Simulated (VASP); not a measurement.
Computed with HSE06 screened hybrid, VASP's PBE PAW potentials (set 64) (plane waves; VASP).

VASP ran on this input.

POSCAR:
```
Zn36FO35
1
    4.9323206973    -8.5430314063     0.0000000000
    4.9323206973     8.5430314063     0.0000000000
    0.0000000000     0.0000000000    10.5847754337
Zn O F
36 35 1
Direct
  0.2208428022   0.1106266986   0.2495443171
  0.1105935442   0.2220036016   0.0005946981
  0.2204688545   0.1103751909   0.7521165275
  0.1089555412   0.2210139386   0.5016636434
  0.2207080094   0.4434995756   0.2493649989
  0.1113570997   0.5559700351   0.0006923335
  0.2207028381   0.4435324271   0.7518935428
  0.1115836720   0.5556150982   0.5007050419
  0.2222926553   0.7778175962   0.2506460079
  0.1112998210   0.8886601001   0.0008252880
  0.2222805305   0.7778230599   0.7507483689
  0.1113400598   0.8889752779   0.5006947392
  0.5563201887   0.1105014658   0.2497411807
  0.4435095584   0.2202359102   0.9995307463
  0.5564603427   0.1102917369   0.7519758929
  0.4328095278   0.1991592037   0.5073635452
  0.5559416237   0.4445787921   0.2310276437
  0.4434954293   0.5566359303   0.9996222024
  0.5558044196   0.4445834953   0.7523817200
  0.4331478764   0.5659469550   0.5065814749
  0.5563391945   0.7792102091   0.2496446013
  0.4441196078   0.8886624067   0.0008930557
  0.5562618356   0.7790926837   0.7516698022
  0.4443018889   0.8884734142   0.5007221643
  0.8887453223   0.1110004934   0.2504348934
  0.7779841546   0.2219530089   0.0007661188
  0.8888022061   0.1110459225   0.7509138252
  0.7782668587   0.2213762272   0.5016761053
  0.8896718716   0.4435891817   0.2495264686
  0.7799317321   0.5566399646   0.9994392661
  0.8897216743   0.4434684700   0.7519453146
  0.8013563360   0.5671738770   0.5071277767
  0.8896640887   0.7794166998   0.2495392512
  0.7778898252   0.8892948299   0.0006578389
  0.8896633049   0.7794998085   0.7519289221
  0.7781725409   0.8899422160   0.5017020487
  0.2214658600   0.1116345872   0.4393985359
  0.1107173989   0.2220034112   0.1900024396
  0.2219172830   0.1109438231   0.9409430327
  0.1110858039   0.2222071930   0.6906508414
  0.2213461882   0.4427599853   0.4391997508
  0.1113693043   0.5559216661   0.1901974462
  0.2219960229   0.4443209595   0.9407762328
  0.1111621254   0.5554766114   0.6900215319
  0.2222189199   0.7776874675   0.4403102440
  0.1113767057   0.8888530209   0.1902995644
  0.2222942974   0.7778155090   0.9402142215
  0.1111172220   0.8890053696   0.6900295441
  0.5564433162   0.1112790633   0.4396187887
  0.4441043994   0.2214718352   0.1912405272
  0.5557001356   0.1108900390   0.9408315251
  0.4445682982   0.2225506620   0.6915956861
  0.4441134638   0.5559394697   0.1913234958
  0.5556492822   0.4445218978   0.9426038443
  0.4446021450   0.5551723513   0.6910039556
  0.5564455299   0.7778716103   0.4394765310
  0.4442684733   0.8888204615   0.1903515657
  0.5556485892   0.7780253698   0.9406272606
  0.4445579904   0.8889005906   0.6900067249
  0.8883544763   0.1106985210   0.4397187321
  0.7777667363   0.2220623619   0.1901387094
  0.8888337331   0.1110695081   0.9402675522
  0.7776760960   0.2222485331   0.6906617576
  0.8888106632   0.4431671418   0.4393593194
  0.7789543538   0.5561596462   0.1911616979
  0.8890812837   0.4442283642   0.9408271927
  0.7776865697   0.5554750225   0.6913137244
  0.8886544829   0.7786193952   0.4393676470
  0.7777711070   0.8890264540   0.1900422096
  0.8890903372   0.7781636673   0.9408045609
  0.7776503578   0.8887338216   0.6906609622
  0.5562162116   0.4441881064   0.4408672778
```

File KPOINTS:
```
kpoints
0
gamma
1 1 1
```

INCAR:
```
# general
SYSTEM   = Zn36FO35
PREC     = Normal
ENCUT    = 400
LREAL    = Auto
LASPH    = .TRUE.
ISYM     = 0
NELECT   = 647.0

# electronic loop
EDIFF    = 1E-5
NELM     = 50
NELMIN   = 4
ALGO     = Normal
LMAXMIX  = 4

# smearing
ISMEAR   = 0
SIGMA    = 0.05

# functional
GGA      = PE
LHFCALC  = .TRUE.
AEXX     = 0.25
HFSCREEN = 0.2
PRECFOCK = Fast

# spin
ISPIN    = 2
MAGMOM   = 72*0.0139
NUPDOWN  = 1

# ions
ISIF     = 0

# output
LWAVE    = .FALSE.
LCHARG   = .FALSE.
LORBIT   = 10
```

POTCAR, in this order: Zn O F (PBE.64 set). Program: vasp_gam. Read from the step before: WAVECAR.

Output

**OUTCAR**
```
 ion  position               nearest neighbor table
   1  0.221  0.111  0.250-  38 1.99  46 2.00  50 2.00  37 2.01
   2  0.111  0.222  0.001-  62 2.00  39 2.00  43 2.00  38 2.00
   3  0.220  0.110  0.752-  39 2.00  40 2.00  48 2.00  52 2.02
   4  0.109  0.221  0.502-  60 2.00  40 2.00  41 2.01  37 2.01
   5  0.221  0.443  0.249-  38 1.99  42 2.00  53 2.01  41 2.01
   6  0.111  0.556  0.001-  47 2.00  66 2.00  43 2.00  42 2.01
   7  0.221  0.444  0.752-  40 2.00  43 2.00  44 2.00  55 2.02
   8  0.112  0.556  0.501-  45 2.00  44 2.00  41 2.01  64 2.01
   9  0.222  0.778  0.251-  42 2.00  46 2.00  57 2.00  45 2.01
  10  0.111  0.889  0.001-  47 2.00  70 2.00  39 2.00  46 2.01
  11  0.222  0.778  0.751-  59 2.00  48 2.01  44 2.01  47 2.01
  12  0.111  0.889  0.501-  45 2.00  48 2.00  37 2.01  68 2.01
  13  0.556  0.111  0.250-  61 1.99  57 2.00  50 2.00  49 2.01
  14  0.444  0.220  1.000-  51 1.99  39 1.99  54 2.01  50 2.03
  15  0.556  0.110  0.752-  63 2.00  51 2.00  59 2.00  52 2.02
  16  0.433  0.199  0.507-  37 1.95  49 1.95  52 1.96  72 2.21
  17  0.556  0.445  0.231-  65 1.95  50 1.95  53 1.95  72 2.22
  18  0.443  0.557  1.000-  58 1.99  43 1.99  54 2.01  53 2.03
  19  0.556  0.445  0.752-  67 2.00  52 2.00  55 2.00  54 2.01
  20  0.433  0.566  0.507-  56 1.95  41 1.95  55 1.96  72 2.20
  21  0.556  0.779  0.250-  69 1.99  57 2.00  53 2.00  56 2.01
  22  0.444  0.889  0.001-  47 2.00  51 2.00  58 2.00  57 2.01
  23  0.556  0.779  0.752-  71 2.00  58 2.00  59 2.00  55 2.02
  24  0.444  0.888  0.501-  45 2.00  59 2.00  56 2.01  49 2.01
...
```

File OSZICAR:
```
       N       E                     dE             d eps       ncg     rms          rms(c)
DAV:   1    -0.408063379309E+03   -0.40806E+03   -0.23450E+01  1908   0.429E+01    0.103E+01
DAV:   2    -0.407852322921E+03    0.21106E+00   -0.11594E+01  1890   0.144E+01    0.344E+00
DAV:   3    -0.407905147562E+03   -0.52825E-01   -0.97109E-01  2031   0.435E+00    0.206E+00
DAV:   4    -0.407957107647E+03   -0.51960E-01   -0.16656E-01  1833   0.116E+00    0.121E+00
DAV:   5    -0.407954955795E+03    0.21519E-02   -0.19308E-02  2004   0.520E-01    0.736E-01
DAV:   6    -0.407952564602E+03    0.23912E-02   -0.42017E-03  2319   0.327E-01    0.441E-01
DAV:   7    -0.407951888822E+03    0.67578E-03   -0.33774E-03  2067   0.215E-01    0.262E-01
DAV:   8    -0.407951673054E+03    0.21577E-03   -0.12837E-03  1734   0.113E-01    0.156E-01
DAV:   9    -0.407951556679E+03    0.11638E-03   -0.21343E-04  2157   0.137E-01    0.893E-02
DAV:  10    -0.407951571922E+03   -0.15243E-04   -0.48649E-04  1770   0.559E-02    0.576E-02
DAV:  11    -0.407951573938E+03   -0.20165E-05   -0.91505E-05  1554   0.685E-02
   1 F= -.40795157E+03 E0= -.40795157E+03  d E =-.176963E-07  mag=     1.0000
```

**OUTCAR**
```
------------------------ aborting loop because EDIFF is reached ----------------------------------------
  volume of cell :      892.02
      direct lattice vectors                 reciprocal lattice vectors
     4.932320697 -8.543031406  0.000000000     0.101372159 -0.058527234  0.000000000
     4.932320697  8.543031406  0.000000000     0.101372159  0.058527234  0.000000000
     0.000000000  0.000000000 10.584775434     0.000000000  0.000000000  0.094475316
  FREE ENERGIE OF THE ION-ELECTRON SYSTEM (eV)
  ---------------------------------------------------
  free  energy   TOTEN  =      -407.9515739385 eV

  energy  without entropy=     -407.9515739208  energy(sigma->0) =     -407.95157393

  exchange ACFDT corr.  =         0.00000000  see jH, gK, PRB 81, 115126

 total charge

# of ion       s       p       d       tot
------------------------------------------
    1        0.403   0.446   9.920  10.768
    2        0.405   0.446   9.915  10.766
    3        0.404   0.445   9.919  10.767
    4        0.402   0.444   9.921  10.767
    5        0.404   0.446   9.919  10.768
    6        0.405   0.446   9.915  10.766
    7        0.404   0.444   9.917  10.766
    8        0.405   0.445   9.918  10.768
    9        0.404   0.445   9.917  10.767
   10        0.405   0.446   9.916  10.767
   11        0.403   0.443   9.917  10.763
   12        0.405   0.445   9.919  10.769
   13        0.403   0.445   9.919  10.767
   14        0.404   0.444   9.916  10.764
   15        0.404   0.445   9.918  10.766
   16        0.415   0.431   9.917  10.763
   17        0.414   0.432   9.916  10.761
   18        0.405   0.444   9.915  10.764
   19        0.400   0.439   9.918  10.758
   20        0.415   0.430   9.916  10.760
   21        0.404   0.446   9.919  10.768
   22        0.405   0.446   9.915  10.765
   23        0.404   0.445   9.917  10.766
   24        0.405   0.445   9.918  10.768
   25        0.404   0.446   9.917  10.768
   26        0.405   0.446   9.915  10.766
   27        0.404   0.446   9.917  10.767
   28        0.402   0.444   9.921  10.768
   29        0.403   0.445   9.919  10.768
   30        0.405   0.444   9.916  10.765
   31        0.404   0.445   9.918  10.766
   32        0.415   0.431   9.917  10.763
   33        0.403   0.446   9.920  10.769
   34        0.405   0.446   9.915  10.766
   35        0.404   0.445   9.919  10.767
   36        0.402   0.445   9.921  10.768
   37        1.571   3.495   0.000   5.066
   38        1.572   3.489   0.000   5.061
   39        1.572   3.488   0.000   5.060
   40        1.571   3.489   0.000   5.060
   41        1.571   3.494   0.000   5.065
   42        1.572   3.489   0.000   5.060
   43        1.572   3.487   0.000   5.059
   44        1.572   3.487   0.000   5.058
   45        1.571   3.488   0.000   5.059
   46        1.571   3.490   0.000   5.061
   47        1.573   3.484   0.000   5.056
   48        1.571   3.488   0.000   5.059
   49        1.571   3.494   0.000   5.065
   50        1.571   3.492   0.000   5.063
   51        1.572   3.486   0.000   5.059
   52        1.571   3.490   0.000   5.061
   53        1.572   3.490   0.000   5.062
   54        1.572   3.481   0.000   5.054
   55        1.571   3.489   0.000   5.060
   56        1.571   3.494   0.000   5.065
   57        1.572   3.489   0.000   5.060
   58        1.572   3.487   0.000   5.059
   59        1.572   3.487   0.000   5.059
   60        1.570   3.493   0.000   5.064
   61        1.572   3.489   0.000   5.061
   62        1.572   3.485   0.000   5.058
   63        1.571   3.489   0.000   5.060
   64        1.571   3.494   0.000   5.065
   65        1.571   3.492   0.000   5.063
   66        1.572   3.486   0.000   5.059
   67        1.571   3.491   0.000   5.062
   68        1.571   3.495   0.000   5.066
   69        1.572   3.489   0.000   5.061
   70        1.572   3.488   0.000   5.060
   71        1.571   3.489   0.000   5.060
   72        1.777   4.385   0.000   6.162
--------------------------------------------------
tot         71.364 142.473 357.027 570.864

 magnetization (x)

# of ion       s       p       d       tot
------------------------------------------
    1       -0.001  -0.001   0.006   0.004
    2       -0.003  -0.001   0.011   0.007
    3       -0.001  -0.001   0.005   0.002
    4       -0.001  -0.001   0.003   0.002
    5       -0.002  -0.001   0.007   0.004
    6       -0.003  -0.002   0.011   0.007
    7       -0.002  -0.001   0.006   0.003
    8       -0.001  -0.001   0.003   0.001
    9       -0.002  -0.001   0.007   0.005
   10       -0.002  -0.001   0.009   0.006
   11       -0.002  -0.001   0.007   0.004
   12       -0.001  -0.001   0.002   0.001
   13       -0.002  -0.001   0.007   0.004
...
```
(Selected blocks of OUTCAR.)

The cell is charged, with a uniform compensating background. The supercell is sampled at Γ alone, which is coarse: total energies, pressure and levels can be off, energies of defects by several tenths of an eV.

The cell is a supercell with a defect, built from ZnO (wurtzite): F_O, charge +2. Fluorine on an oxygen site is a single donor, so the second electron is missing from the valence band: the hole spreads over the oxygen atoms of the cell, and this is no localised charge state of the defect. The cell's shape comes from a PBE relaxation.
